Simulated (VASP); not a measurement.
Level of theory: PBE GGA, VASP's PBE PAW potentials (set 64) (plane waves; VASP).

A VASP calculation is set up with these files.

**INCAR**
```
# general
SYSTEM  = CoPt
PREC    = Accurate
ENCUT   = 300
LREAL   = .False.
LASPH   = .True.

# electronic loop
EDIFF   = 1E-03
NELM    = 100
ALGO    = Normal
LMAXMIX = 6

# smearing
ISMEAR  = 1
SIGMA   = 0.1

# functional
GGA     = PE

# spin
ISPIN   = 2

# ions
IBRION  = 2
NSW     = 50
ISIF    = 2
EDIFFG  = -0.03

# output
LWAVE   = .False.
LCHARG  = .False.
LORBIT  = 11
```

File POSCAR:
```
CoPt
1.0
  2.6711650000   0.0000000000   0.0000000000
  0.0000000000   2.6711650000   0.0000000000
  0.0000000000   0.0000000000   3.7159070000
Co Pt
1 1
Cartesian
  0.0213773335  -0.0091380555   0.0038162365
  1.3142051665   1.3447205555   1.8541372635
```

File KPOINTS:
```
Automatic mesh
0
Gamma
8 8 6
0 0 0
```

POTCAR, in this order: Co Pt (PBE.64 set). Program: vasp_std. The INCAR's line for the spin-polarised start is left out here.

Output

**OSZICAR**
```
       N       E                     dE             d eps       ncg     rms          rms(c)
DAV:   1     0.642902534003E+02    0.64290E+02   -0.63568E+03 12582   0.895E+02
DAV:   2    -0.128326972231E+02   -0.77123E+02   -0.70623E+02 12257   0.208E+02
DAV:   3    -0.146117612379E+02   -0.17791E+01   -0.17565E+01 14763   0.380E+01
DAV:   4    -0.146312859778E+02   -0.19525E-01   -0.19518E-01 13995   0.357E+00
DAV:   5    -0.146318498040E+02   -0.56383E-03   -0.56382E-03 14972   0.630E-01    0.173E+01
DAV:   6    -0.172225196523E+02   -0.25907E+01   -0.15204E+01 12499   0.912E+01    0.257E+01
DAV:   7    -0.134113794114E+02    0.38111E+01   -0.94651E+00 14675   0.810E+01    0.750E+00
DAV:   8    -0.133802252685E+02    0.31154E-01   -0.39956E-01 13393   0.736E+00    0.350E+00
DAV:   9    -0.133358597718E+02    0.44365E-01   -0.43643E-02 16969   0.445E+00    0.148E+00
DAV:  10    -0.133297541724E+02    0.61056E-02   -0.19081E-02 16691   0.254E+00    0.414E-01
DAV:  11    -0.133291930126E+02    0.56116E-03   -0.15001E-03  7623   0.892E-01
   1 F= -.13329193E+02 E0= -.13329330E+02  d E =-.133292E+02  mag=     2.3336
       N       E                     dE             d eps       ncg     rms          rms(c)
DAV:   1    -0.133302426451E+02   -0.48847E-03   -0.80597E-01 11816   0.575E+00    0.315E-01
DAV:   2    -0.133320988476E+02   -0.18562E-02   -0.10521E-02 16115   0.132E+00    0.233E-01
DAV:   3    -0.133321077244E+02   -0.88769E-05   -0.10169E-03  6881   0.864E-01
   2 F= -.13332108E+02 E0= -.13332219E+02  d E =-.291471E-02  mag=     2.3340
       N       E                     dE             d eps       ncg     rms          rms(c)
DAV:   1    -0.133313584919E+02    0.74036E-03   -0.10027E+00 11802   0.643E+00    0.338E-01
DAV:   2    -0.133333698587E+02   -0.20114E-02   -0.11662E-02 15310   0.116E+00    0.193E-01
DAV:   3    -0.133335228160E+02   -0.15296E-03   -0.43226E-04  6811   0.457E-01
   3 F= -.13333523E+02 E0= -.13333636E+02  d E =-.432980E-02  mag=     2.3338
       N       E                     dE             d eps       ncg     rms          rms(c)
DAV:   1    -0.133334821042E+02   -0.11225E-03   -0.39164E-03 11963   0.562E-01    0.703E-02
DAV:   2    -0.133334827408E+02   -0.63662E-06   -0.18085E-04  6083   0.355E-01
   4 F= -.13333483E+02 E0= -.13333597E+02  d E =-.428973E-02  mag=     2.3338
       N       E                     dE             d eps       ncg     rms          rms(c)
DAV:   1    -0.133334439819E+02    0.38122E-04   -0.13139E-02 12033   0.803E-01    0.521E-02
DAV:   2    -0.133334633165E+02   -0.19335E-04   -0.12744E-04  6055   0.202E-01
   5 F= -.13333463E+02 E0= -.13333590E+02  d E =-.427030E-02  mag=     2.3336
       N       E                     dE             d eps       ncg     rms          rms(c)
DAV:   1    -0.133334421410E+02    0.18409E-05   -0.88513E-02 11830   0.191E+00    0.100E-01
DAV:   2    -0.133336048743E+02   -0.16273E-03   -0.94572E-04  7518   0.357E-01
   6 F= -.13333605E+02 E0= -.13333732E+02  d E =-.141558E-03  mag=     2.3338
```

OUTCAR:
```
------------------------ aborting loop because EDIFF is reached ----------------------------------------
  FORCE on cell =-STRESS in cart. coord.  units (eV):
  Direction    XX          YY          ZZ          XY          YZ          ZX
  --------------------------------------------------------------------------------------
  Total        0.5649076      0.5639367      0.3403593     -0.0002954      0.0004373     -0.0012544
  in kB       34.1367177     34.0780429     20.5675181     -0.0178478      0.0264256     -0.0758023
  external PRESSURE =      29.5940929 kB  Pullay stress =       0.0000000 kB
  volume of cell :       26.51
      direct lattice vectors                 reciprocal lattice vectors
     2.671165000  0.000000000  0.000000000     0.374368487  0.000000000  0.000000000
     0.000000000  2.671165000  0.000000000     0.000000000  0.374368487  0.000000000
     0.000000000  0.000000000  3.715907000     0.000000000  0.000000000  0.269113301
 POSITION                                       TOTAL-FORCE (eV/Angst)
 -----------------------------------------------------------------------------------
      0.00091      2.67080      3.71560        -0.000818      0.000503     -0.009600
      1.33467      1.33594      1.85826         0.000818     -0.000503      0.009600
 -----------------------------------------------------------------------------------
    total drift:                               -0.022620      0.008553      0.038313
  FREE ENERGIE OF THE ION-ELECTRON SYSTEM (eV)
  ---------------------------------------------------
  free  energy   TOTEN  =       -13.3336048743 eV

  energy  without entropy=      -13.3339857896  energy(sigma->0) =      -13.33373185

 total charge

# of ion       s       p       d       tot
------------------------------------------
    1        0.414   0.451   7.190   8.055
    2        0.723   0.686   8.039   9.448
--------------------------------------------------
tot          1.138   1.137  15.228  17.503

 magnetization (x)

# of ion       s       p       d       tot
------------------------------------------
    1       -0.001  -0.010   1.936   1.924
    2       -0.011  -0.049   0.481   0.422
--------------------------------------------------
tot         -0.012  -0.059   2.417   2.346

 reached required accuracy - stopping structural energy minimisation
```
(Selected blocks of OUTCAR.)

### CONTCAR
```
CoPt
   1.00000000000000
     2.6711649999999998    0.0000000000000000    0.0000000000000000
     0.0000000000000000    2.6711649999999998    0.0000000000000000
     0.0000000000000000    0.0000000000000000    3.7159070000000001
  Co              Pt
     1     1
Direct
     0.0003409303989006    0.9998644974121466    0.9999166272978486
     0.4996590696010994    0.5001355025878534    0.5000833727021514
```

**OUTCAR**
```
 val. band max:       10.6435210879   @ k =  -0.3750  -0.3750   0.1667

 cond. band min:      10.6650009817   @ k =   0.2500   0.3750   0.0000


 Fermi energy:        10.6602537420

 spin component 1

 k-point     1 :       0.0000    0.0000    0.0000
  band No.  band energies     occupation
      1       0.9029      1.00000
      2       4.2935      1.00000
      3       4.3071      1.00000
      4       7.2958      1.00000
      5       7.2959      1.00000
      6       7.6837      1.00000
      7       8.6878      1.00000
      8       8.9996      1.00000
      9      10.2546      1.00000
     10      10.2696      1.00000
     11      10.2696      1.00000
     12      12.8362      0.00000
     13      20.4288      0.00000
     14      22.9105      0.00000
     15      22.9105      0.00000

 k-point     2 :       0.1250    0.0000    0.0000
  band No.  band energies     occupation
      1       1.3215      1.00000
      2       4.4528      1.00000
      3       4.6724      1.00000
      4       7.1047      1.00000
      5       7.4103      1.00000
      6       7.7834      1.00000
      7       8.5944      1.00000
      8       9.0076      1.00000
      9       9.2273      1.00000
     10       9.8861      1.00000
     11      10.1710      1.00000
     12      14.2863      0.00000
     13      19.9601      0.00000
     14      21.2559      0.00000
     15      23.6666      0.00000

 k-point     3 :       0.0000    0.1250    0.0000
  band No.  band energies     occupation
      1       1.3215      1.00000
      2       4.4528      1.00000
      3       4.6724      1.00000
      4       7.1047      1.00000
      5       7.4103      1.00000
      6       7.7834      1.00000
      7       8.5944      1.00000
      8       9.0076      1.00000
      9       9.2273      1.00000
     10       9.8861      1.00000
     11      10.1709      1.00000
     12      14.2863      0.00000
     13      19.9601      0.00000
...
```

At this cut-off the stress carries a Pulay error, which pulls relaxed volumes low. The run has a spin-polarised start. Unless said otherwise, spin-orbit coupling is left out, though it shifts the bands of the heavy elements here.

The structure comes from a computed database's CoPt entry; how it stands against other phases isn't given here. In the starting cell atoms are displaced from their ideal sites. This run relaxes the ions in a fixed cell. The run is one of a series of settings (EDIFF = 1E-03, EDIFFG = -0.03, IBRION = 2, NSW = 50 against the base run), some of them coarse on purpose. Here EDIFF is too loose for a firm stress: over the last three ionic steps the pressure goes from about 1.6 to 3.0 GPa in the same cell, while the energy hardly changes. The total drift is also larger than the forces left on the atoms.
